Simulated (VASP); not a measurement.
Output of a VASP run:

File OSZICAR:
```
       N       E                     dE             d eps       ncg     rms          rms(c)
DAV:   1     0.172201613746E+03    0.17220E+03   -0.10502E+04  3786   0.146E+03
DAV:   2    -0.123753663760E+02   -0.18458E+03   -0.17891E+03  4418   0.504E+02
DAV:   3    -0.222722714144E+02   -0.98969E+01   -0.96417E+01  5360   0.995E+01
DAV:   4    -0.228593632103E+02   -0.58709E+00   -0.58538E+00  5582   0.241E+01
DAV:   5    -0.228804522425E+02   -0.21089E-01   -0.21013E-01  5657   0.350E+00    0.124E+01
DAV:   6    -0.196446322589E+02    0.32358E+01   -0.15831E+01  6082   0.379E+01    0.453E+00
DAV:   7    -0.194933996893E+02    0.15123E+00   -0.88538E-01  5590   0.103E+01    0.262E+00
DAV:   8    -0.194833564729E+02    0.10043E-01   -0.17540E-01  5234   0.478E+00    0.812E-01
DAV:   9    -0.194799269135E+02    0.34296E-02   -0.32080E-02  5348   0.192E+00    0.451E-01
DAV:  10    -0.194801977050E+02   -0.27079E-03   -0.19440E-03  5338   0.576E-01    0.153E-01
DAV:  11    -0.194801176592E+02    0.80046E-04   -0.69527E-04  5286   0.273E-01    0.392E-02
DAV:  12    -0.194801177827E+02   -0.12343E-06   -0.39977E-05  5042   0.715E-02    0.745E-03
DAV:  13    -0.194801181787E+02   -0.39608E-06   -0.36070E-06  6065   0.266E-02    0.593E-03
DAV:  14    -0.194801187941E+02   -0.61533E-06   -0.25090E-07  3518   0.657E-03    0.663E-04
DAV:  15    -0.194801187211E+02    0.73004E-07   -0.50492E-08  2440   0.386E-03
   1 F= -.19480119E+02 E0= -.19480119E+02  d E =0.000000E+00
```

OUTCAR:
```
------------------------ aborting loop because EDIFF is reached ----------------------------------------
  FORCE on cell =-STRESS in cart. coord.  units (eV):
  Direction    XX          YY          ZZ          XY          YZ          ZX
  --------------------------------------------------------------------------------------
  Total        0.0148654      0.0148654      0.0148654      0.0000000      0.0000000      0.0000000
  in kB        1.0894302      1.0894302      1.0894302      0.0000000      0.0000000      0.0000000
  external PRESSURE =       1.0894302 kB  Pullay stress =       0.0000000 kB
  volume of cell :       21.86
      direct lattice vectors                 reciprocal lattice vectors
     0.000000000  2.219315670  2.219315670    -0.225294674  0.225294674  0.225294674
     2.219315670  0.000000000  2.219315670     0.225294674 -0.225294674  0.225294674
     2.219315670  2.219315670  0.000000000     0.225294674  0.225294674 -0.225294674
  FREE ENERGIE OF THE ION-ELECTRON SYSTEM (eV)
  ---------------------------------------------------
  free  energy   TOTEN  =       -19.4801187211 eV

  energy  without entropy=      -19.4801187211  energy(sigma->0) =      -19.48011872

 total charge

# of ion       s       p       d       tot
------------------------------------------
    1        2.145   6.048   2.406  10.599
    2        1.244   2.491   0.000   3.736
--------------------------------------------------
tot          3.389   8.539   2.406  14.335
```
(Selected blocks of OUTCAR.)

**POSCAR**
```
NbN
1
    0.0000000000     2.2193156701     2.2193156701
    2.2193156701     0.0000000000     2.2193156701
    2.2193156701     2.2193156701     0.0000000000
Nb N
1 1
Direct
  0.0000000000   0.0000000000   0.0000000000
  0.5000000000   0.5000000000   0.5000000000
```

Q: Reconstruct the remaining input files.

A: One answer among several that fit: the input of the run itself, RPBE GGA, plane waves, VASP's PBE PAW potentials (set 64).

File KPOINTS:
```
Automatic mesh
0
Gamma
16 16 16
0 0 0
```

**INCAR**
```
# general
SYSTEM   =  NbN
PREC     =  Accurate
ENCUT    =  520
LREAL    =  .FALSE.
LASPH    =  .TRUE.

# electronic loop
EDIFF    =  1E-7
NELM     =  100
ALGO     =  Normal
LMAXMIX  =  4

# smearing
ISMEAR   =  -5

# functional
GGA      =  RP

# ions
ISIF     =  2

# output
LWAVE    =  .FALSE.
LCHARG   =  .TRUE.
LORBIT   =  11
NEDOS    =  601
```

POTCAR, in this order: Nb_sv N (PBE.64 set). Program: vasp_std.

For a metal the tetrahedron method with Blöchl corrections gives inexact stress and forces.

The compound is NbN in the rock salt structure, the cubic δ form, which competes with hexagonal ones. It was relaxed first. VASP warned that the highest band is occupied, so more bands are needed.
